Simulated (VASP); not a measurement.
Given:

```cif
data_Li8Se4
_chemical_formula_sum 'Li8 Se4'
_space_group_name_H-M_alt 'Fm-3m'
_space_group_IT_number 225
_space_group_name_Hall '-F 4 2 3'
_cell_length_a 5.95797
_cell_length_b 5.95797
_cell_length_c 5.95797
_cell_angle_alpha 90.000
_cell_angle_beta 90.000
_cell_angle_gamma 90.000
loop_
_atom_site_label
_atom_site_type_symbol
_atom_site_symmetry_multiplicity
_atom_site_Wyckoff_symbol
_atom_site_fract_x
_atom_site_fract_y
_atom_site_fract_z
_atom_site_occupancy
Li1 Li 8 c 0.25000 0.25000 0.25000 1
Se1 Se 4 a 0.00000 0.00000 0.00000 1
```
(The calculation used a cell of 3 atoms; values per cell refer to that cell.)

Level of theory: PBEsol GGA, VASP's PBE PAW potentials (set 64) (plane waves; VASP 6.6.1). Settings: 600 eV cut-off, 6×6×6 Γ-centred mesh, Gaussian smearing of 0.050 eV, potentials Li_sv Se.

Each relaxation starts from this cell; other phases were not tried.

Question: The cell is relaxed at 10 GPa. What happens?

Answer: The volume per atom goes from 17.62 to 14.42 Å³ (-18.2 %), and the cell becomes a = b = c = 5.573 Å, α = β = γ = 90.00°, space group Fm-3m. The gap on the mesh goes from 2.81 to 2.57 eV.

Question: The cell is relaxed at 30 GPa. What happens?

Answer: The volume per atom goes from 17.62 to 11.82 Å³ (-32.9 %), and the cell becomes a = b = c = 5.215 Å, α = β = γ = 90.00°, space group Fm-3m. The gap on the mesh goes from 2.81 to 2.18 eV.

Failed runs are left out, and for metals the shear rows, which the mesh's noise covers.

The compound is Li2Se in the antifluorite structure.
